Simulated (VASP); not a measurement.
All values below come from PBEsol GGA, VASP's PBE PAW potentials (set 64) (plane waves; VASP 6.6.1).

VASP ran on this input.

KPOINTS:
```
Automatic mesh
0
Gamma
14 14 4
0 0 0
```

INCAR:
```
SYSTEM = ScV3N4
PREC = Accurate
ENCUT = 520
EDIFF = 1E-7
NELM = 100
ALGO = Normal
LREAL = .FALSE.
LASPH = .TRUE.
ISMEAR = -5
GGA = PS
LMAXMIX = 4
LWAVE = .FALSE.
LCHARG = .TRUE.
LORBIT = 11
NEDOS = 601
ISIF = 2
LEFG = .TRUE.
```

File POSCAR:
```
ScV3N4
1
    0.0000000000     2.0844919301     2.0844919301
    2.0844919301     0.0000000000     2.0844919301
    8.3051542586     8.3051542586     0.0328134620
V N Sc
3 4 1
Direct
  0.9856642561   0.9856642561   0.0107518079
  0.0000000000   1.0000000000   0.2500000000
  0.0143357439   0.0143357439   0.4892481921
  0.4910369753   0.4910369753   0.1317222685
  0.5089630247   0.5089630247   0.3682777315
  0.5209548036   0.5209548036   0.6092838974
  0.4790451964   0.4790451964   0.8907161026
  0.0000000000   1.0000000000   0.7500000000
```

POTCAR, in this order: V_sv N Sc_sv (PBE.64 set). Program: vasp_std.

For a metal the tetrahedron method with Blöchl corrections gives inexact stress and forces.

Estimate the energy per atom (σ→0), largest force, band gap (on the k-mesh).

The energy per atom (σ→0) is -10.121 eV/atom and the band gap (on the k-mesh) comes out as none (metal, semimetal or under 0.01 eV). The largest force comes out as 0.083 eV/Å.

OSZICAR:
```
...
DAV:  16    -0.809687043776E+02    0.37932E-04   -0.38801E-04 27834   0.141E-01    0.387E-02
DAV:  17    -0.809687308973E+02   -0.26520E-04   -0.15297E-04 25620   0.726E-02    0.212E-02
DAV:  18    -0.809687409052E+02   -0.10008E-04   -0.20421E-05 24038   0.293E-02    0.293E-02
DAV:  19    -0.809687206787E+02    0.20227E-04   -0.35391E-05 22840   0.364E-02    0.356E-03
DAV:  20    -0.809687197286E+02    0.95007E-06   -0.14246E-06 23232   0.687E-03    0.217E-03
DAV:  21    -0.809687195626E+02    0.16609E-06   -0.16826E-07 13192   0.297E-03    0.131E-03
DAV:  22    -0.809687195568E+02    0.57698E-08   -0.51024E-08 10762   0.197E-03
   1 F= -.80968720E+02 E0= -.80968720E+02  d E =0.000000E+00
```

The structure was generated: ScV3N4 was put into an ordered model structure (R-3m), which need not be its known phase. It was relaxed first. The run is not spin-polarised, so no magnetic state was tried.
